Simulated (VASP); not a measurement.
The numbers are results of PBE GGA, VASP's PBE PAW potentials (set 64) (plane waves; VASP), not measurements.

A VASP calculation is set up with these files.

KPOINTS:
```
Automatic mesh
0
Gamma
8 8 8
0 0 0
```

**POSCAR**
```
GaSb
1
    0.0000000000     2.8619078542     2.8619078542
    2.8619078542    -0.0000000000     2.8619078542
    2.8619078542     2.8619078542     0.0000000000
Ga Sb
1 1
Direct
  1.0000000000   1.0000000000   0.0000000000
  0.2500000000   0.2500000000   0.2500000000
```

### INCAR
```
SYSTEM = GaSb
PREC = Accurate; ENCUT = 500; LREAL = F
LASPH = T
EDIFF = 1E-6; NELM = 100; ALGO = Normal
LMAXMIX = 4
ISMEAR = 0; SIGMA = 0.05
GGA = PE
IBRION = 2; NSW = 40; ISIF = 3
EDIFFG = -0.02; PSTRESS = 200
LWAVE = F; LCHARG = F
```

POTCAR, in this order: Ga_d Sb (PBE.64 set). Program: vasp_std.

Task: Predict the energy per atom (σ→0), without the pressure–volume term.

Result: 
- energy per atom (σ→0): -3.359 eV/atom
- pressure: 19.91 GPa (held near the 20 GPa that PSTRESS sets)

File OSZICAR:
```
...
DAV:   6    -0.674306092444E+01    0.67224E-01   -0.78664E-02  1116   0.547E+00    0.255E+00
DAV:   7    -0.671716839111E+01    0.25893E-01   -0.69205E-02   859   0.255E+00    0.396E-01
DAV:   8    -0.671811284441E+01   -0.94445E-03   -0.54418E-03   927   0.113E+00    0.145E-01
DAV:   9    -0.671854718917E+01   -0.43434E-03   -0.10012E-03   784   0.252E-01    0.659E-02
DAV:  10    -0.671851977682E+01    0.27412E-04   -0.33148E-05   951   0.485E-02    0.236E-02
DAV:  11    -0.671853513268E+01   -0.15356E-04   -0.31546E-05   819   0.388E-02    0.452E-03
DAV:  12    -0.671853536988E+01   -0.23720E-06   -0.75505E-07   670   0.699E-03
   1 F= -.86637325E+00 E0= -.86637325E+00  d E =-.866373E+00
```

The compound is GaSb in the zinc blende structure. It was relaxed first under an external pressure of 20 GPa, at which real GaSb has already left this structure for a denser one. With PSTRESS set, F and E0 in the last line of OSZICAR include the pressure–volume term; the DAV lines give the energy without it.
